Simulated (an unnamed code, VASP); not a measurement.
# GaP: VASP beside the unnamed code, part 2 of 2

One calculation is typed for both programs; each brings its own data sets. How far apart do they land? The cell is generated by rule, not measured, and may not be a known phase. Of the first pair: The structure shown is the start of the unnamed-code relaxation below; VASP solves that cell, so the two are compared at the walk's first step.

VASP 6.6.1 and the unnamed code.

So far: The starting structure; the unnamed code: relaxation, LDA; VASP: single point, LDA, start cell, pair 1.

### Step 3. VASP: single point, LDA, start cell, pair 1 (continued)

Level of this step: LDA; plane waves and PAW (Ga_d, P); invented cell (VASP).

Numbers of over 12 decimals in the logs are rounded to 6 here.

Parts of OUTCAR (step 3):

```text
ion  position               nearest neighbor table
   1  0.000  0.000  0.000-   4 2.31   6 2.47   6 2.47   6 2.47
   2  0.333  0.667  0.333-   5 2.31   4 2.47   4 2.47   4 2.47
   3  0.667  0.333  0.667-   6 2.31   5 2.47   5 2.47   5 2.47
   4  0.000  0.000  0.250-   1 2.31   2 2.47   2 2.47   2 2.47
   5  0.333  0.667  0.583-   2 2.31   3 2.47   3 2.47   3 2.47
   6  0.667  0.333  0.917-   3 2.31   1 2.47   1 2.47   1 2.47

  LATTYP: Found a hexagonal cell.
 ALAT       =     4.0660000000
 C/A-ratio  =     2.2755489424

 Subroutine GETGRP returns: Found  6 space group operations
 (whereof  6 operations were pure point group operations)

The static configuration has the point symmetry C_3v.

 Found     24 irreducible k-points:

   k-points           NKPTS =     24   k-points in BZ     NKDIM =     24   number of bands    NBANDS=     33

   dimension x,y,z NGX =    28 NGY =   28 NGZ =   60
   dimension x,y,z NGXF=    56 NGYF=   56 NGZF=  120

   ENCUT  =  400.0 eV  29.40 Ry    5.42 a.u.   6.63  6.63 15.09*2*pi/ulx,y,z

   NELECT =      54.0000    total number of electrons

 k-points in reciprocal lattice and weights: Automatic mesh
   0.00000000  0.00000000  0.00000000       0.007
   0.16666667  0.00000000  0.00000000       0.042
   0.33333333  0.00000000  0.00000000       0.042
   0.50000000  0.00000000  0.00000000       0.021
   0.16666667  0.16666667  0.00000000       0.042
   0.33333333  0.16666667  0.00000000       0.083
   0.33333333  0.33333333  0.00000000       0.014
   0.00000000  0.00000000  0.25000000       0.014
   0.16666667  0.00000000  0.25000000       0.042
[...]
0.33333333  0.16666667  0.50000000       0.083
   0.33333333  0.33333333  0.50000000       0.014

 average (electrostatic) potential at core
       1 -67.3406       2 -67.3406       3 -67.3406       4 -85.4300       5 -85.4300
       6 -85.4300

 E-fermi :   4.0312

 k-point     1 :       0.0000    0.0000    0.0000
  band No.  band energies     occupation
    ...
     23       2.5808      2.00000
     24       2.5809      2.00000
     25       3.6153      2.00000
     26       3.6153      2.00000
     27       3.6766      2.00000
     28       4.4950      0.00000
     29       4.6610      0.00000
     30       4.6610      0.00000
     31       7.1343      0.00000
     32       7.1343      0.00000
    ...

 k-point     2 :       0.1667    0.0000    0.0000
  band No.  band energies     occupation
    ...
     23       1.7226      2.00000
     24       1.9142      2.00000
     25       2.6459      2.00000
     26       3.1552      2.00000
     27       3.2293      2.00000
     28       5.7746      0.00000
     29       5.8439      0.00000
     30       5.8954      0.00000
     31       7.6498      0.00000
     32       7.7615      0.00000
    ...

 k-point     3 :       0.3333    0.0000    0.0000
  band No.  band energies     occupation
    ...
     23       1.2628      2.00000
     24       1.3090      2.00000
     25       2.2392      2.00000
     26       2.3152      2.00000
     27       2.4957      2.00000
     28       5.3387      0.00000
     29       6.1146      0.00000
     30       6.2363      0.00000
     31       6.5922      0.00000
     32       8.5231      0.00000
    ...

  Total       -9.2484828     -9.2484812     -0.6507632     -0.0000000      0.0000000      0.0000000
  in kB     -111.8567443   -111.8567258     -7.8707235     -0.0000000      0.0000000      0.0000000
  external PRESSURE =     -77.1947312 kB  Pullay stress =       0.0000000 kB

  energy-cutoff  :      400.00
  volume of cell :      132.47
      direct lattice vectors                 reciprocal lattice vectors
     4.066000000  0.000000000  0.000000000     0.245941958  0.141994667  0.000000000
    -2.033000000  3.521259000  0.000000000     0.000000000  0.283989334  0.000000000
     0.000000000  0.000000000  9.252382000     0.000000000  0.000000000  0.108080276

 POSITION                                       TOTAL-FORCE (eV/Angst)
 -----------------------------------------------------------------------------------
      0.00000      0.00000      0.00000        -0.000000      0.000000     -0.498091
     -0.00000      2.34751      3.08413         0.000000     -0.000000     -0.498091
      2.03300      1.17375      6.16826        -0.000000      0.000000     -0.498091
      0.00000      0.00000      2.31310        -0.000000     -0.000000      0.498091
     -0.00000      2.34751      5.39722        -0.000000     -0.000000      0.498091
      2.03300      1.17375      8.48135         0.000000     -0.000000      0.498091
 -----------------------------------------------------------------------------------
    total drift:                                0.000002      0.000014     -0.000835

  FREE ENERGIE OF THE ION-ELECTRON SYSTEM (eV)
  ---------------------------------------------------
  free  energy   TOTEN  =       -30.7121098388 eV

  energy  without entropy=      -30.7121098388  energy(sigma->0) =      -30.71210984

 total charge
# of ion       s       p       d       tot
------------------------------------------
    1        0.876   0.772   9.995  11.644
    2        0.876   0.772   9.995  11.644
    3        0.876   0.772   9.995  11.644
    4        1.033   1.462   0.000   2.495
    5        1.033   1.462   0.000   2.495
    6        1.033   1.462   0.000   2.495
--------------------------------------------------
tot          5.729   6.703  29.986  42.417

[... 3 further parts left out ...]
```

The run ends at a pressure of -7.72 GPa, with forces up to 0.50 eV/Å.

### Step 4. Comparison

Known differences besides the potentials themselves: the two LDA forms differ slightly; fixed occupations in the unnamed code, narrow Gaussian smearing in VASP; the cutoff is 420 eV in the unnamed code and 400 eV in VASP; VASP's log shows a relativistic correction to its local exchange, the unnamed code's none. Total energies have different zeros and are not compared.

Forces (eV/Å; atoms numbered as in POSCAR):

```tsv
atom	unnamed code x, y, z	VASP x, y, z
Ga1	0.000, 0.000, -0.496	0.000, 0.000, -0.498
Ga2	0.000, 0.000, -0.496	0.000, 0.000, -0.498
Ga3	0.000, 0.000, -0.496	0.000, 0.000, -0.498
P4	0.000, 0.000, 0.496	0.000, 0.000, 0.498
P5	0.000, 0.000, 0.496	0.000, 0.000, 0.498
P6	0.000, 0.000, 0.496	0.000, 0.000, 0.498
```

The forces differ by 1.0 meV/Å r.m.s., which is 0.3 % of the r.m.s. force of 0.288 eV/Å (both taken over all components).

### Step 5. The unnamed code: relaxation, LDA

This run makes the geometry at which the two programs are then compared. The cell compared in this pair holds 130.04 Å³, against 132.47 Å³ for the pair before.

The structure compared here is the end of the unnamed-code relaxation.

This is the run of step 2 again, met here at its other cell.

### Step 6. VASP: single point, LDA, cell relaxed in part, pair 2

The same cell, functional (in two slightly different forms) and mesh now go to VASP, with its own data sets.

Input file INCAR:

```
SYSTEM = GaP
PREC = Accurate
ENCUT = 500
EDIFF = 1E-06
NELM = 120
ISMEAR = 0
SIGMA = 0.01
LREAL = .FALSE.
ALGO = Normal
GGA = CA
NBANDS = 33
LORBIT = 11
LWAVE = .FALSE.
LCHARG = .FALSE.
ISIF = 2
LASPH = .TRUE.
GGA_COMPAT = .FALSE.
EFERMI = MIDGAP
KPAR = 2
```

Input file POSCAR:

```
GaP
1.0
    4.0660000000      0.0000000000      0.0000000000
   -2.0330000000      3.5212592918      0.0000000000
    0.0000000000      0.0000000000      9.0828761744
Ga P
3 3
Direct
    0.0000000000      0.0000000000      0.9962304285
    0.3333333333      0.6666666667      0.3295637619
    0.6666666667      0.3333333333      0.6628970952
    0.0000000000      0.0000000000      0.2537695715
    0.3333333333      0.6666666667      0.5871029048
    0.6666666667      0.3333333333      0.9204362381
```

Input file KPOINTS:

```
Automatic mesh
0
Gamma
6 6 4
0 0 0
```

Potentials, in the order of the species: Ga_d and P (LDA family, release 64).

Launch:

```console
$ mpirun -np 2 vasp_std
```

The log of the run:

```text
[... set-up lines as in an earlier step ...]
 entering main loop
       N       E                     dE             d eps       ncg     rms          rms(c)
DAV:   1     0.401265817456E+03    0.40127E+03   -0.25323E+04  1648   0.229E+03
DAV:   2     0.235477935097E+02   -0.37772E+03   -0.36942E+03  1712   0.526E+02
DAV:   3    -0.291989073357E+02   -0.52747E+02   -0.51648E+02  1848   0.153E+02
DAV:   4    -0.316362308675E+02   -0.24373E+01   -0.24296E+01  2035   0.342E+01
[...]
DAV:  11    -0.307684085360E+02   -0.31170E-04   -0.21124E-04  2068   0.100E-01    0.213E-02
DAV:  12    -0.307684013532E+02    0.71828E-05   -0.25850E-05  2264   0.319E-02    0.163E-02
DAV:  13    -0.307684010538E+02    0.29938E-06   -0.60695E-06  1779   0.178E-02
   1 F= -.30768401E+02 E0= -.30768401E+02  d E =-.408621E-79
```

Parts of OUTCAR (step 6):

```text
  Total       -8.3972510     -8.3972510      0.1103877     -0.0000000     -0.0000000      0.0000000
  in kB     -103.4567762   -103.4567762      1.3600114     -0.0000000     -0.0000000      0.0000000
  external PRESSURE =     -68.5178470 kB  Pullay stress =       0.0000000 kB

 POSITION                                       TOTAL-FORCE (eV/Angst)
 -----------------------------------------------------------------------------------
      0.00000      0.00000      9.04864         0.000000     -0.000000     -0.003719
     -0.00000      2.34751      2.99339        -0.000000      0.000000     -0.003719
      2.03300      1.17375      6.02101         0.000000     -0.000000     -0.003719
      0.00000      0.00000      2.30496        -0.000000      0.000000      0.003719
     -0.00000      2.34751      5.33258         0.000000      0.000000      0.003719
      2.03300      1.17375      8.36021         0.000000      0.000000      0.003719
 -----------------------------------------------------------------------------------
    total drift:                                0.000001      0.000000      0.000667

  FREE ENERGIE OF THE ION-ELECTRON SYSTEM (eV)
  ---------------------------------------------------
  free  energy   TOTEN  =       -30.7684010538 eV

  energy  without entropy=      -30.7684010538  energy(sigma->0) =      -30.76840105

[... 1 part as in an earlier step ...]

[... 2 further parts left out ...]
[key lines of the parts left out:]
E-fermi :   4.1926
```

The run ends at a pressure of -6.85 GPa, with forces up to 0.0037 eV/Å.

### Step 7. Side by side

What differs besides the data sets and the points named for the pairs above, as far as they apply: the cutoff is 420 eV in the unnamed code and 500 eV in VASP; the unnamed code's pressure holds a Pulay correction, VASP's none. Total energies have different zeros and are not compared.

The two programs side by side:

```tsv
quantity	unnamed code	VASP	difference
pressure (GPa)	-6.97	-6.85	-0.11
gap on the k mesh (eV)	0.258	0.263	-0.005
```

The largest component of a force difference here is 2 meV/Å. A gap on the mesh is an upper bound, since the band edges may lie between its points.

### Step 8. What came out

| Quantity | Value |
| --- | --- |
| r.m.s. force difference (single point, LDA, start cell, pair 1) | 0.35 % of the r.m.s. force |
| difference in gap on the k mesh (single point, LDA, cell relaxed in part, pair 2) | -0.0052 eV |

In words: The r.m.s. force difference is 0.35 % of the r.m.s. force (single point, LDA, start cell, pair 1), within the 3 % picked in this series as the mark of a large difference. Such differences can come from data sets, numerical settings and the points named under the comparisons, not from the functional's error against experiment.

[Lines on the potential files, build, host, timing and source positions are cut from VASP's logs without a mark.]

[Logs are printed without paths, hosts, clocks, repeated set-up lines and the standing remarks that a program may print on its own settings, such as how far it seeks lower states.]

[Hosts, paths, dates, database ids (printed as entryN), source tags and the programs' standing remarks are cut or masked in the printed files.]

[VASP runs that did not converge can be left out without a line of their own.]
